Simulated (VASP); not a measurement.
Calculation: PBE GGA with spin-orbit coupling, VASP's PBE PAW potentials (set 64) (plane waves; VASP).

VASP input:

### KPOINTS
```
Automatic mesh
0
Gamma
6 6 6
0 0 0
```

**KPOINTS_OPT**
```
k-points along high-symmetry lines
8
Line-mode
Reciprocal
  0.000000   0.000000   0.000000 ! GAMMA
  0.500000   0.000000   0.500000 ! X

  0.500000   0.000000   0.500000 ! X
  0.625000   0.250000   0.625000 ! U

  0.375000   0.375000   0.750000 ! K
  0.000000   0.000000   0.000000 ! GAMMA

  0.000000   0.000000   0.000000 ! GAMMA
  0.500000   0.500000   0.500000 ! L

  0.500000   0.500000   0.500000 ! L
  0.500000   0.250000   0.750000 ! W

  0.500000   0.250000   0.750000 ! W
  0.500000   0.000000   0.500000 ! X
```

INCAR:
```
ALGO=Normal
EDIFF=1E-6
ENCUT=400
GGA=PE
GGA_COMPAT=F
ISMEAR=0
LASPH=T
LCHARG=F
LMAXMIX=4
LREAL=F
LSORBIT=T
LWAVE=F
MAGMOM=6*0
NELM=100
PREC=Accurate
SIGMA=0.05
SYSTEM=SrTe
```

POSCAR:
```
SrTe
1
    0.0000000000     3.3617915911     3.3617915911
    3.3617915911     0.0000000000     3.3617915911
    3.3617915911     3.3617915911     0.0000000000
Sr Te
1 1
Direct
  0.0000000000   0.0000000000   0.0000000000
  0.5000000000   0.5000000000   0.5000000000
```

POTCAR, in this order: Sr_sv Te (PBE.64 set). Program: vasp_ncl.

Output of the run:

**OSZICAR**
```
       N       E                     dE             d eps       ncg     rms          rms(c)
DAV:   1     0.757453098762E+02    0.75745E+02   -0.58881E+03   768   0.928E+02
DAV:   2    -0.251683379728E+01   -0.78262E+02   -0.73527E+02   936   0.214E+02
DAV:   3    -0.829782643102E+01   -0.57810E+01   -0.57479E+01  1272   0.482E+01
DAV:   4    -0.854394304158E+01   -0.24612E+00   -0.24564E+00  1144   0.888E+00
DAV:   5    -0.854775757150E+01   -0.38145E-02   -0.38143E-02  1096   0.107E+00    0.219E+01
DAV:   6    -0.844013094017E+01    0.10763E+00   -0.21080E-01   976   0.260E+00    0.134E+01
DAV:   7    -0.843375603773E+01    0.63749E-02   -0.72842E-02  1096   0.165E+00    0.801E+00
DAV:   8    -0.844332718776E+01   -0.95712E-02   -0.39994E-02  1016   0.152E+00    0.415E-01
DAV:   9    -0.844313498495E+01    0.19220E-03   -0.88251E-03  1072   0.468E-01    0.187E-01
DAV:  10    -0.844342268683E+01   -0.28770E-03   -0.52798E-04  1024   0.138E-01    0.106E-01
DAV:  11    -0.844359191431E+01   -0.16923E-03   -0.10335E-04   936   0.783E-02    0.354E-02
DAV:  12    -0.844362338175E+01   -0.31467E-04   -0.22183E-05   992   0.302E-02    0.153E-02
DAV:  13    -0.844362997080E+01   -0.65891E-05   -0.55842E-06   816   0.155E-02    0.124E-02
DAV:  14    -0.844363041980E+01   -0.44900E-06   -0.11004E-06   840   0.723E-03
   1 F= -.84436304E+01 E0= -.84436304E+01  d E =-.796950E-18  mag=     0.0000    -0.0000     0.0000
       N       E                     dE             ncg
       N       E                     dE             ncg
       N       E                     dE             ncg
```

File OUTCAR:
```
------------------------ aborting loop because EDIFF is reached ----------------------------------------
  FORCE on cell =-STRESS in cart. coord.  units (eV):
  Direction    XX          YY          ZZ          XY          YZ          ZX
  --------------------------------------------------------------------------------------
  Total        0.0076739      0.0076739      0.0076739      0.0000000      0.0000000      0.0000000
  in kB        0.1618021      0.1618021      0.1618021      0.0000000      0.0000000      0.0000000
  external PRESSURE =       0.1618021 kB  Pullay stress =       0.0000000 kB
  volume of cell :       75.99
      direct lattice vectors                 reciprocal lattice vectors
     0.000000000  3.361791591  3.361791591    -0.148730219  0.148730219  0.148730219
     3.361791591  0.000000000  3.361791591     0.148730219 -0.148730219  0.148730219
     3.361791591  3.361791591  0.000000000     0.148730219  0.148730219 -0.148730219
 POSITION                                       TOTAL-FORCE (eV/Angst)
 -----------------------------------------------------------------------------------
      0.00000      0.00000      0.00000         0.000000      0.000000      0.000000
      3.36179      3.36179      3.36179         0.000000      0.000000      0.000000
 -----------------------------------------------------------------------------------
    total drift:                                0.000000     -0.000000     -0.000000
  FREE ENERGIE OF THE ION-ELECTRON SYSTEM (eV)
  ---------------------------------------------------
  free  energy   TOTEN  =        -8.4436304198 eV

  energy  without entropy=       -8.4436304198  energy(sigma->0) =       -8.44363042

 Ion:    1  E_soc:     -0.1762421

 Ion:    2  E_soc:     -0.1819707
```
(Selected blocks of OUTCAR.)

The compound is SrTe in the rock salt structure. It was relaxed first.
